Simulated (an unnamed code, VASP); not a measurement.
# Cross-check of Si5Ge3 between VASP and the unnamed code

Aim: how closely do two programs agree when they are given the same cell, functional and k mesh? The cell is taken from a series of runs on this material, whose earlier steps may have relaxed, scaled, displaced or heated it; both programs get it as it stands.

Program: the unnamed code. Level of theory: plane waves, with VASP 6.6.1 beside it; r2SCAN. Results are calculated unless marked as measured.

## (1) Set-up

The structure is monoclinic, space group Cm (No. 8). Conventional cell: a = 13.510 Å, b = 7.800 Å, c = 7.800 Å, α = 90.00°, β = 125.26°, γ = 90.00°. Ge has 4 Si at 2.39 Å nearest. Nearest to Ge lie 3 Si at 2.39 Å and 1 Ge at 2.39 Å. Ge has 3 Si at 2.39 Å and 1 Ge at 2.39 Å nearest. Ge has 3 Ge at 2.39 Å and 1 Si at 2.39 Å nearest. Ge has 2 Ge at 2.39 Å and 2 Si at 2.39 Å nearest. Si has 1 Ge at 2.39 Å and 3 Si at 2.39 Å nearest. Farther neighbours are not listed.

Structure file:

```cif
data_structure
_symmetry_space_group_name_H-M 'P 1'
_symmetry_Int_Tables_number 1
_cell_length_a 7.8001
_cell_length_b 7.8001
_cell_length_c 7.8001
_cell_angle_alpha 60.000
_cell_angle_beta 60.000
_cell_angle_gamma 60.000
_cell_volume 335.57
loop_
_atom_site_label
_atom_site_type_symbol
_atom_site_fract_x
_atom_site_fract_y
_atom_site_fract_z
_atom_site_occupancy
Ge1 Ge 0.37500 0.87500 0.37500 1
Ge2 Ge 0.37500 0.87500 0.87500 1
Ge3 Ge 0.75000 0.25000 0.75000 1
Ge4 Ge 0.87500 0.87500 0.37500 1
Ge5 Ge 0.75000 0.75000 0.75000 1
Ge6 Ge 0.87500 0.87500 0.87500 1
Si7 Si 0.25000 0.25000 0.25000 1
Si8 Si 0.37500 0.37500 0.37500 1
Si9 Si 0.25000 0.25000 0.75000 1
Si10 Si 0.37500 0.37500 0.87500 1
Si11 Si 0.25000 0.75000 0.25000 1
Si12 Si 0.25000 0.75000 0.75000 1
Si13 Si 0.75000 0.25000 0.25000 1
Si14 Si 0.87500 0.37500 0.37500 1
Si15 Si 0.87500 0.37500 0.87500 1
Si16 Si 0.75000 0.75000 0.25000 1
```

## (2) the unnamed code: relaxation of cell and atoms, r2SCAN

The unnamed code runs on its PAW soft_1 files.

The relaxed volume is the usual yardstick between codes: in a stiff, nearly cubic crystal its relative difference is about their pressure difference at one cell divided by the bulk modulus.

Input file input.yaml:

```yaml
crystal:
  lattice:
    - [0.0, 5.5155, 5.5155]
    - [5.5155, 0.0, 5.5155]
    - [5.5155, 5.5155, 0.0]
  atoms:
    - { symbol: Ge, position: [0.375, 0.875, 0.375] }
    - { symbol: Ge, position: [0.375, 0.875, 0.875] }
    - { symbol: Ge, position: [0.75, 0.25, 0.75] }
    - { symbol: Ge, position: [0.875, 0.875, 0.375] }
    - { symbol: Ge, position: [0.75, 0.75, 0.75] }
    - { symbol: Ge, position: [0.875, 0.875, 0.875] }
    - { symbol: Si, position: [0.25, 0.25, 0.25] }
    - { symbol: Si, position: [0.375, 0.375, 0.375] }
    - { symbol: Si, position: [0.25, 0.25, 0.75] }
    - { symbol: Si, position: [0.375, 0.375, 0.875] }
    - { symbol: Si, position: [0.25, 0.75, 0.25] }
    - { symbol: Si, position: [0.25, 0.75, 0.75] }
    - { symbol: Si, position: [0.75, 0.25, 0.25] }
    - { symbol: Si, position: [0.875, 0.375, 0.375] }
    - { symbol: Si, position: [0.875, 0.375, 0.875] }
    - { symbol: Si, position: [0.75, 0.75, 0.25] }
kpoints:
  mp_grid: { grid: [4, 4, 4] }
scf:
  occupations: { method: fermi_dirac, width: 0.02 }
hamiltonian:
  xc: r2scan
  pseudopotentials: { kind: paw, paw: { folder: soft_1 } }
basis:
  ecutwfc: 600
output:
  forces: true
  stress: true
  write_density: true
  write_potential: true
  elf: true
  volumetric_format: npy
relax:
  f_tol: 0.005
  max_steps: 70
  cell: { stress_tol: 0.02, p_target: 0 }
```

Launch:

```bash
> dft run input.yaml --threads 4 --pin off --max-ram 10240MiB --backend cpu --events-out ev --progress --plain --runs-dir out
```

Numbers of over 12 decimals in the logs are rounded to 6 here.

Log:

```text
Engine: dft, aarch64-unknown-linux-gnu
Pseudopotentials: kind: paw
Pseudopotential: Ge, paw, valence charge 14, recommended cutoff 500 eV (meta_gga), soft_1/Ge.paw
Pseudopotential: Si, paw, valence charge 4, recommended cutoff 500 eV (meta_gga), soft_1/Si.paw
Functional definition: r2SCAN
  parameter k0 = 0.174
  parameter k1 = 0.065
  parameter a1 = 4.9479
  exchange = r2scan_x(k0 = k0, k1 = k1, a1 = a1)
  correlation = r2scan_c
Crystal: 16 atoms, lattice volume = 335.571 Å³
Basis set: ecut = 600 eV, 11191 PW (Γ), exchange–correlation on 256×256×256 points (64 copies of the dense FFT grid, shifted against one another)
Bands: 78, of which v1, the nominal top of the filled ones, is band 62 counted from 1 (61 counted from 0)
Symmetry: 2 space group operations
Space group: Cm (ITA 8), of the structure as read, at distance tolerance 6.9e-5 Å
k-points: 24 of 64 (time reversal used)
Non-local potential: Ge, projectors of the file, l = 0: 2, l = 1: 2, l = 2: 3, l = 3: 1
Non-local potential: Si, projectors of the file, l = 0: 2, l = 1: 2, l = 2: 1
PAW form: soft (Blöchl's): semilocal exchange-correlation on the pseudo side does not see the compensation charge
PAW frozen core: Ge, regenerated for the run's functional (the file was generated under x = pbe(κ = 0.804, μ = 0.219515), c = pbe(β = 0.066725))
PAW frozen core: Si, regenerated for the run's functional (the file was generated under x = pbe(κ = 0.804, μ = 0.219515), c = pbe(β = 0.066725))
PAW one-centre angular grid: Ge, 590 points (default); XC on 160 Gauss nodes
PAW one-centre angular grid: Si, 302 points (default); XC on 160 Gauss nodes
Initial density: superposition of atomic densities (chi_scale 0.1, normalization cell, long waves kept (reshape's long-wave potential 0.04 eV rms))
Initial wavefunctions: pseudopotential atomic-orbital guess
Functional: x = r2scan, c = r2scan; τ floored in thin density (d = 2e-4 eV/Å³)
SCF iter   1: F=—  HF=-32207.513159 eV  |F-HF|=—  |Δ(HF+E_count)|=         —  Δρ=4.30e-2  dr2=5.18e0  dr2_τ=7.72e-2  ethr=3.10e-3  ⟨swp⟩=8.0  Hψ=8404  notcnv=0  defer=33
preconditioner: auto → Resta (q_TF=auto, 2.311 Å⁻¹)  ε∞=4.5  [insulator: Δε(μ)=0.822 eV  Ē_g=8.664 eV  σ=0.020 eV  W_gap=1.00  n_scr=64 (ndim 8)  ℏωp=16.2 eV  f_vac=0.000  D(μ)=0.00/eV (n_scr^D=0)  ε∞_Penn≈4.5]
SCF iter   2: F=—  HF=-32207.683329 eV  |F-HF|=—  |Δ(HF+E_count)|=   1.70e-1  Δρ=2.65e-2  dr2=2.04e0  dr2_τ=5.84e-3  ethr=3.10e-3  ⟨swp⟩=2.1  Hψ=2321  notcnv=0  defer=229
SCF iter   3: F=—  HF=-32207.886927 eV  |F-HF|=—  |Δ(HF+E_count)|=   2.04e-1  Δρ=2.71e-3  dr2=3.65e-2  dr2_τ=3.14e-4  ethr=1.65e-3  ⟨swp⟩=3.9  Hψ=2597  notcnv=0  defer=229
SCF iter   4: F=—  HF=-32207.881831 eV  |F-HF|=—  |Δ(HF+E_count)|=   5.10e-3  Δρ=1.42e-3  dr2=7.09e-3  dr2_τ=7.00e-5  ethr=2.94e-5  ⟨swp⟩=3.1  Hψ=3425  notcnv=0  defer=229
SCF iter   5: F=—  HF=-32207.882278 eV  |F-HF|=—  |Δ(HF+E_count)|=   4.47e-4  Δρ=5.42e-4  dr2=1.05e-3  dr2_τ=1.40e-5  ethr=5.72e-6  ⟨swp⟩=2.0  Hψ=3286  notcnv=0  defer=229
SCF iter   6: F=—  HF=-32207.882800 eV  |F-HF|=—  |Δ(HF+E_count)|=   5.22e-4  Δρ=1.17e-4  dr2=4.79e-5  dr2_τ=6.35e-7  ethr=8.50e-7  ⟨swp⟩=3.0  Hψ=3131  notcnv=0  defer=229
SCF iter   7: F=—  HF=-32207.882919 eV  |F-HF|=—  |Δ(HF+E_count)|=   1.19e-4  Δρ=3.24e-5  dr2=3.18e-6  dr2_τ=4.33e-8  ethr=3.86e-8  ⟨swp⟩=2.0  Hψ=3360  notcnv=0  defer=229
SCF iter   8: F=—  HF=-32207.882917 eV  |F-HF|=—  |Δ(HF+E_count)|=   2.63e-6  Δρ=1.05e-5  dr2=2.85e-7  dr2_τ=5.20e-9  ethr=2.57e-9  ⟨swp⟩=2.0  Hψ=3131  notcnv=0  defer=229
SCF iter   9: F=-32207.882917 eV  HF=-32207.882917 eV  |F-HF|=1.04e-8  |Δ(HF+E_count)|=   1.45e-7  Δρ=2.33e-6  dr2=2.15e-8  dr2_τ=2.66e-10  ethr=8.06e-11  ⟨swp⟩=9.1  Hψ=12202  notcnv=0
SCF 1 converged in 9 iterations: F = -32207.882917 eV  dr2 = 2.15e-8
  greatest PAW one-centre occupation: 0.998 electrons in one spin orbital (limit 2), on the Ge atom at site 4 (counted from 0), in its partial waves of l = 2
relax step   1: F+E_penalty+E_count = -32207.88291665 eV  Δ(F+E_penalty+E_count) = +0.000e0 eV  max|allowed force component| = 5.524e-1 eV/Å  Δτ_max = 0.0000 Å  P = +0.279 GPa  Ω = 335.571 Å³  (9 SCF iters, dr2 threshold 1.00e-7 eV, accepted)
Crystal: 16 atoms, lattice volume = 336.508 Å³
Initial density: handed on by an earlier stage of this run
Initial wavefunctions: those handed on with the density
iter 1 solved again at ethr=2.30e-5 eV; its pass at ethr=3.10e-3 eV (dr2=2.86e-2 eV) is discarded
SCF iter   1: F=—  HF=-32207.939012 eV  |F-HF|=—  |Δ(HF+E_count)|=         —  Δρ=2.79e-3  dr2=3.05e-2  dr2_τ=1.09e-2  ethr=2.30e-5  ⟨swp⟩=5.5  Hψ=8121  notcnv=0  defer=4
preconditioner: auto → Resta (q_TF=auto, 2.310 Å⁻¹)  ε∞=4.6  [insulator: Δε(μ)=0.666 eV  Ē_g=8.527 eV  σ=0.020 eV  W_gap=1.00  n_scr=64 (ndim 8)  ℏωp=16.2 eV  f_vac=0.000  D(μ)=0.00/eV (n_scr^D=0)  ε∞_Penn≈4.6]
[...]
SCF iter   3: F=—  HF=-32207.964872 eV  |F-HF|=—  |Δ(HF+E_count)|=   2.19e-9  Δρ=9.50e-7  dr2=1.67e-9  dr2_τ=3.33e-10  ethr=3.27e-12  ⟨swp⟩=2.8  Hψ=3205  notcnv=0
SCF iter   4: F=—  HF=-32207.964872 eV  |F-HF|=—  |Δ(HF+E_count)|=   1.33e-8  Δρ=2.20e-7  dr2=2.12e-10  dr2_τ=1.17e-11  ethr=1.35e-12  ⟨swp⟩=2.0  Hψ=3360  notcnv=0
SCF iter   5: F=—  HF=-32207.964872 eV  |F-HF|=—  |Δ(HF+E_count)|=  3.89e-10  Δρ=1.37e-7  dr2=6.71e-11  dr2_τ=1.21e-12  ethr=1.00e-12  ⟨swp⟩=1.0  Hψ=1872  notcnv=0
SCF iter   6: F=—  HF=-32207.964872 eV  |F-HF|=—  |Δ(HF+E_count)|=  2.91e-11  Δρ=9.07e-8  dr2=3.17e-11  dr2_τ=5.46e-13  ethr=1.00e-12  ⟨swp⟩=7.3  Hψ=8725  notcnv=0
SCF iter   7: F=—  HF=-32207.964872 eV  |F-HF|=—  |Δ(HF+E_count)|=  1.82e-11  Δρ=5.85e-8  dr2=1.31e-11  dr2_τ=2.55e-13  ethr=1.00e-12  ⟨swp⟩=5.4  Hψ=7064  notcnv=0
SCF iter   8: F=-32207.964872 eV  HF=-32207.964872 eV  |F-HF|=3.64e-12  |Δ(HF+E_count)|=  2.18e-11  Δρ=2.22e-8  dr2=1.96e-12  dr2_τ=3.69e-14  ethr=1.00e-12  ⟨swp⟩=5.1  Hψ=7068  notcnv=0
SCF 5 converged in 8 iterations: F = -32207.964872 eV  dr2 = 1.96e-12
relax step   5: F+E_penalty+E_count = -32207.96487192 eV  Δ(F+E_penalty+E_count) = -4.768e-5 eV  max|allowed force component| = 9.817e-4 eV/Å  Δτ_max = 0.0000 Å  P = +0.001 GPa  Ω = 336.474 Å³  stress off target by 4.39e-3 GPa  SCF on the basis re-selected at this cell (its energy is not comparable with the rows above)  (8 SCF iters)
basis re-selected at this cell: Δ(F+E_penalty+E_count) = -4.768e-5 eV, ΔP = +0.000 GPa vs the last step (what re-selecting the basis moved, of the pressure what is left beyond the Pulay correction that the steps carried, after the strain that the cell walked since its last selection, with what the two solves' SCF thresholds leave and, on support functions, any second-order correction that the steps lacked; it is no m [...]
SCF converged after 8 iterations
Free energy (F): -32207.964872 eV
Harris-Foulkes:  -32207.964872 eV  (|F-HF|=3.64e-12)
Internal energy: -32207.964872 eV  (E = F + TS)
E sigma→0 (E₀):  -32207.964872 eV
Fermi energy:    7.387100 eV
--- Per-component energies (eV) ---
  E_band       = -975.085002
  E_kinetic    = 961.525659
  E_local      = -16565.765750  (includes V_loc(G=0)·N_el)
  E_nonlocal   = 1532.803819
  E_hartree    = 7905.609421
  E_xc         = -921.800603
  E_vxc        = -917.240464  (∫ρ·V_xc dr)
  E_paw        = -17344.112201  (= ΣΔE_a)
  E_vpaw       = -1838.681395  (= ΣTr[D̂ρ^β])
  E_aug_tail   = 0.000093  (compensation charges beyond the density's cutoff)
  E_vtau       = 41.054088  (kinetic-family band-sum trace: ∫τ·v_τ [+ j·A + Jᵃ·Aᵃ] dr)
  E_ewald      = -7768.946415
  E_core_change = -7.278895  (= ΣΔE_core)
  E_smearing   = -0.000000  (= −TS)
  E_closure    = 0.000000  (closes the sum)
  Σ components = -32207.964872   (vs F -32207.964872, Δ=0.00e0)
--- Forces (eV/Å), atoms counted from 1 ---
  atom   1  Ge     0.00012178     0.00014085     0.00012178
  atom   2  Ge    -0.00010780    -0.00055147     0.00049905
  atom   3  Ge    -0.00028426    -0.00002202    -0.00028426
  atom   4  Ge     0.00049905    -0.00055147    -0.00010780
  atom   5  Ge     0.00042485    -0.00015289     0.00042485
  atom   6  Ge    -0.00012091    -0.00038341    -0.00012091
  atom   7  Si    -0.00000059     0.00031211    -0.00000059
  atom   8  Si     0.00028293    -0.00094513     0.00028293
  atom   9  Si     0.00010309     0.00025621    -0.00057102
  atom  10  Si     0.00031541    -0.00025459     0.00035526
  atom  11  Si    -0.00047573     0.00098164    -0.00047573
  atom  12  Si    -0.00014508     0.00024703     0.00003227
  atom  13  Si    -0.00057102     0.00025621     0.00010309
  atom  14  Si     0.00035526    -0.00025459     0.00031541
  atom  15  Si    -0.00042925     0.00067404    -0.00042925
  atom  16  Si     0.00003227     0.00024703    -0.00014508
  max |Σ_I F_I| component: 4.55e-7 eV/Å
--- Stress (GPa, compression-positive) ---
        0.001724       0.003035      -0.001417
        0.003035      -0.000117       0.003035
       -0.001417       0.003035       0.001724
  P = ⅓ Tr σ = 0.0011 GPa (0.011 kbar)
--- Band table (eV; the first three rows and the last of 24) ---
  k-point 0: bands = [... 58 lower, 5.7376, 7.0117, 7.0447, 7.0473, 7.7164, 7.7895, 7.8685, 7.9107, ... 12 higher]
  k-point 1: bands = [... 58 lower, 5.7825, 5.7940, 6.7057, 6.7235, 8.0377, 8.0912, 8.1684, 8.4389, ... 12 higher]
  k-point 2: bands = [... 58 lower, 6.0761, 6.0907, 6.2485, 6.2642, 8.5079, 8.6229, 8.6399, 8.7850, ... 12 higher]
  k-point 23: bands = [... 58 lower, 6.1608, 6.1653, 6.1657, 6.1976, 8.4889, 8.6492, 8.6681, 8.7832, ... 12 higher]
--- Relaxed structure (4 steps of the walk, 4 accepted, 1 SCFs on fresh bases) ---
  F+E_penalty+E_count = -32207.96487192 eV   max|allowed force component| = 9.817e-4 eV/Å   (the final SCF, on the basis selected at the relaxed cell)
  cell:  # Å, volume = 336.4738 Å³
    - [0.000122396, 5.520653, 5.520886]
    - [5.520274, 0.000735173, 5.520274]
    - [5.520886, 5.520653, 0.000122396]
  atoms:
    - { symbol: Ge, position: [0.374946, 0.874952, 0.374946] }
    - { symbol: Ge, position: [0.370641, 0.876322, 0.876613] }
    - { symbol: Ge, position: [0.748567, 0.254351, 0.748567] }
    - { symbol: Ge, position: [0.876613, 0.876322, 0.370641] }
    - { symbol: Ge, position: [0.751404, 0.745698, 0.751404] }
    - { symbol: Ge, position: [0.877878, 0.872164, 0.877878] }
    - { symbol: Si, position: [0.248629, 0.254018, 0.248629] }
    - { symbol: Si, position: [0.374851, 0.375219, 0.374851] }
    - { symbol: Si, position: [0.248588, 0.254034, 0.748741] }
    - { symbol: Si, position: [0.371041, 0.376284, 0.876440] }
    - { symbol: Si, position: [0.251333, 0.746062, 0.251333] }
    - { symbol: Si, position: [0.251426, 0.745993, 0.751263] }
    - { symbol: Si, position: [0.748741, 0.254034, 0.248588] }
    - { symbol: Si, position: [0.876440, 0.376284, 0.371041] }
    - { symbol: Si, position: [0.877638, 0.372269, 0.877638] }
    - { symbol: Si, position: [0.751263, 0.745993, 0.251426] }
```

Together with a second run for the bands and any earlier pass of the relaxation (not shown), it took 5.5 min on 4 threads of Arm Neoverse V2, shared host.

Reading the cycles: dr2 is the Hartree energy of the density residual (eV), the measure of convergence; HF is the Harris–Foulkes estimate of the energy, which meets the free energy F at convergence.

[end of part 1 of 2]

[Lines on the potential files, build, host, timing and source positions are cut from VASP's logs without a mark.]

[Logs are printed without paths, hosts, clocks, repeated set-up lines and the standing remarks that a program may print on its own settings, such as how far it seeks lower states.]

[Hosts, paths, dates, database ids (printed as entryN), source tags and the programs' standing remarks are cut or masked in the printed files.]

[VASP runs that did not converge can be left out without a line of their own.]
